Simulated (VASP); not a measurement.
All values below come from PBE GGA, VASP's PBE PAW potentials (set 64) (plane waves; VASP).

VASP ran on this input.

File POSCAR:
```
SrO
1
    0.0000000000     2.5800000000     2.5800000000
    2.5800000000     0.0000000000     2.5800000000
    2.5800000000     2.5800000000     0.0000000000
Sr O
1 1
Direct
  0.0000000000   0.0000000000   0.0000000000
  0.5000000000   0.5000000000   0.5000000000
```

File KPOINTS:
```
K-points
0
gamma
 6 6 6
```

**INCAR**
```
ALGO=Exact
EDIFF=1E-8
ENCUT=500
GGA=PE
ISMEAR=0
LASPH=.TRUE.
LCHARG=.FALSE.
LOPTICS=.TRUE.
LREAL=.FALSE.
LWAVE=.TRUE.
NBANDS=128
NELM=1
PREC=Normal
SIGMA=0.01
SYSTEM=SrO
```

POTCAR, in this order: Sr_sv_GW O_GW_new (PBE.64 set). Program: vasp_std. Read from the step before: WAVECAR.

Output

File OUTCAR:
```
 ion  position               nearest neighbor table
   1  0.000  0.000  0.000-   2 2.58   2 2.58   2 2.58   2 2.58   2 2.58   2 2.58
   2  0.500  0.500  0.500-   1 2.58   1 2.58   1 2.58   1 2.58   1 2.58   1 2.58
  LATTYP: Found a face centered cubic cell.
 ALAT       =     5.1600000000
 Subroutine PRICEL returns:
 Original cell was already a primitive cell.
 Subroutine GETGRP returns: Found 48 space group operations
The static configuration has the point symmetry O_h .
The dynamic configuration has the point symmetry O_h .
 Subroutine INISYM returns: Found 48 space group operations
 Subroutine IBZKPT returns following result:
 Found     16 irreducible k-points:

 Following reciprocal coordinates:
            Coordinates               Weight
  0.000000  0.000000  0.000000      1.000000
  0.166667  0.000000  0.000000      8.000000
  0.333333  0.000000  0.000000      8.000000
  0.500000  0.000000  0.000000      4.000000
  0.166667  0.166667  0.000000      6.000000
  0.333333  0.166667  0.000000     24.000000
  0.500000  0.166667  0.000000     24.000000
 -0.333333  0.166667  0.000000     24.000000
 -0.166667  0.166667  0.000000     12.000000
  0.333333  0.333333  0.000000      6.000000
  0.500000  0.333333  0.000000     24.000000
 -0.333333  0.333333  0.000000     12.000000
  0.500000  0.500000  0.000000      3.000000
  0.500000  0.333333  0.166667     24.000000
 -0.333333  0.333333  0.166667     24.000000
 -0.333333  0.500000  0.166667     12.000000
   k-points           NKPTS =     16   k-points in BZ     NKDIM =     16   number of bands    NBANDS=    128
   number of dos      NEDOS =    301   number of ions     NIONS =      2
   total plane-waves  NPLWV =   8000
   dimension x,y,z NGX =    20 NGY =   20 NGZ =   20
   dimension x,y,z NGXF=    40 NGYF=   40 NGZF=   40
   ions per type =               1   1
   PREC   = normal    normal or accurate (medium, high low for compatibility)
   ISTART =      1    job   : 0-new  1-cont  2-samecut
   ICHARG =      0    charge: 1-file 2-atom 10-const
   ISPIN  =      1    spin polarized calculation?
   LNONCOLLINEAR =      F non collinear calculations
   LSORBIT =      F    spin-orbit coupling
   INIWAV =      1    electr: 0-lowe 1-rand  2-diag
   ENCUT  =  500.0 eV  36.75 Ry    6.06 a.u.   6.65  6.65  6.65*2*pi/ulx,y,z
   NELM   =      1;   NELMIN=  2; NELMDL=  0     # of ELM steps
   EDIFF  = 0.1E-07   stopping-criterion for ELM
   LREAL  =      F    real-space projection
   NLSPLINE    = F    spline interpolate recip. space projectors
   LMAXMIX     =    2 max onsite mixed and CHGCAR
   VOSKOWN=      0    Vosko Wilk Nusair interpolation
   EDIFFG = 0.1E-06   stopping-criterion for IOM
   NSW    =      0    number of steps for IOM
   NBLOCK =      1;   KBLOCK =      1    inner block; outer block
   IBRION =     -1    ionic relax: 0-MD 1-quasi-New 2-CG
   NFREE  =      0    steps in history (QN), initial steepest desc. (CG)
   ISIF   =      2    stress and relaxation
   ISYM   =      2    0-nonsym 1-usesym 2-fastsym
   TEIN   =    0.0    initial temperature
   TEBEG  =    0.0;   TEEND  =   0.0 temperature during run
   SMASS  =  -3.00    Nose mass-parameter (am)
   PSTRESS=    0.0 pullay stress
   NELECT =      16.0000    total number of electrons
   EFERMI =   0.00;   METHOD = LEGACY
   ISMEAR =     0;   SIGMA  =   0.01  broadening in eV -4-tet -1-fermi 0-gaus
   IALGO  =     90    algorithm
   LDIAG  =      T    sub-space diagonalisation (order eigenvalues)
   IMIX   =      4    mixing-type and parameters
     AMIX     =   0.40;   BMIX     =  1.00
     AMIX_MAG =   1.60;   BMIX_MAG =  1.00
     AMIN     =   0.10
   GGA     = PE    functional components
   VOSKOWN =     0    Vosko Wilk Nusair interpolation
   LHFCALC =     F    Hartree Fock is set to
...
```

**OSZICAR**
```
       N       E                     dE             d eps       ncg     rms          rms(c)
DIA:   1    -0.168033531710E+02   -0.16803E+02    0.00000E+00     0   0.000E+00
   1 F= -.16803353E+02 E0= -.16803353E+02  d E =0.000000E+00
 imaginary and real dielectric function
```

OUTCAR:
```


 plasma frequency squared (from intraband transitions) (eV^2)
  --------------------------------------------------------------------------------------
       0.000       0.000       0.000
       0.000       0.000       0.000
       0.000       0.000       0.000

 plasma frequency squared (from interband transitions, int dw w eps(2)(w)) (eV^2)
  --------------------------------------------------------------------------------------
     608.606       0.000      -0.000       0.000       0.000      -0.000
      -0.000      -0.000     608.606       0.000      -0.000      -0.000
       0.000       0.000      -0.000       0.000     608.606       0.000
```
(Selected blocks of OUTCAR.)

**OUTCAR**
```
 val. band max:        3.4542395332   @ k =   0.0000   0.0000   0.0000

 cond. band min:       6.7692744880   @ k =   0.5000   0.5000   0.0000



 k-point     1 :       0.0000    0.0000    0.0000
  band No.  band energies     occupation
      1     -28.8991      2.00000
      2     -11.5929      2.00000
      3     -10.5410      2.00000
      4     -10.5410      2.00000
      5     -10.5410      2.00000
      6       3.4536      2.00000
      7       3.4542      2.00000
      8       3.4542      2.00000
      9       7.3848      0.00000
     10       9.6888      0.00000
     11       9.6888      0.00000
     12       9.6888      0.00000
     13      11.8365      0.00000
     14      11.8365      0.00000
     15      15.8554      0.00000
     16      26.4038      0.00000
     17      26.4040      0.00000
     18      26.4041      0.00000
     19      28.3602      0.00000
     20      28.3602      0.00000
     21      28.3602      0.00000
     22      30.6682      0.00000
     23      30.6683      0.00000
     24      30.6683      0.00000
     25      33.5937      0.00000
     26      33.5938      0.00000
     27      35.5460      0.00000
     28      36.5117      0.00000
     29      36.5118      0.00000
     30      36.5118      0.00000
     31      43.6181      0.00000
     32      43.6181      0.00000
     33      47.1403      0.00000
     34      48.5968      0.00000
     35      48.5968      0.00000
     36      48.5968      0.00000
     37      49.9187      0.00000
     38      50.4348      0.00000
     39      50.4348      0.00000
     40      50.4348      0.00000
     41      54.8666      0.00000
     42      54.8668      0.00000
     43      54.8668      0.00000
     44      56.5659      0.00000
     45      56.5659      0.00000
     46      56.5659      0.00000
     47      57.2003      0.00000
     48      57.2004      0.00000
     49      57.2004      0.00000
     50      58.0907      0.00000
     51      58.0907      0.00000
     52      58.0907      0.00000
...
```

The density is held fixed in this step, so its total energy and stress have no physical meaning.

The compound is SrO in the rock salt structure. The cell was not relaxed at this level.
